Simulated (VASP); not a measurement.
A convergence study with VASP on HfS2 (1T layered): one setting is varied, all else stays as given below, so the limit is that of these other settings.

```xyz
3
Lattice="1.8150 -3.1437 0.0000 1.8150 3.1437 0.0000 0.0000 0.0000 5.8500" Properties=species:S:1:pos:R:3 pbc="T T T"
Hf     0.0000     0.0000     0.0000
S      1.8150     1.0479     1.4625
S      1.8150    -1.0479     4.3875
```

Computed with PBE GGA, VASP's PBE PAW potentials (set 64) (plane waves; VASP). The tightest run used: 550 eV cut-off, 12×12×6 Monkhorst-Pack mesh, Gaussian smearing of 0.050 eV, potentials Hf_pv S.

```csv
setting,E (eV/atom),pressure (GPa),irreducible k-points
1×1×1 mesh,-4.8516,21.52,1
2×2×1 mesh,-7.7644,-1.32,2
3×3×2 mesh,-7.5573,1.17,4
4×4×2 mesh,-7.6375,0.06,10
5×5×2 mesh,-7.6201,0.35,7
```

Problem. These are the cheaper rows. Estimate the results at 12×12×6 mesh, and how far the last row shown lies from them.

Solution. 
```json
[
 {"quantity": "E (eV/atom)", "tightest run": "-7.6280", "last row shown is off by": "0.0080"},
 {"quantity": "pressure (GPa)", "tightest run": "0.21", "last row shown is off by": "0.14"}
]
```

Left out are rungs that failed or repeat a setting and relaxations that didn't move; long series are thinned to 24 rows.

The compound is HfS2 in the 1T layered structure. The cell was not relaxed at this level.
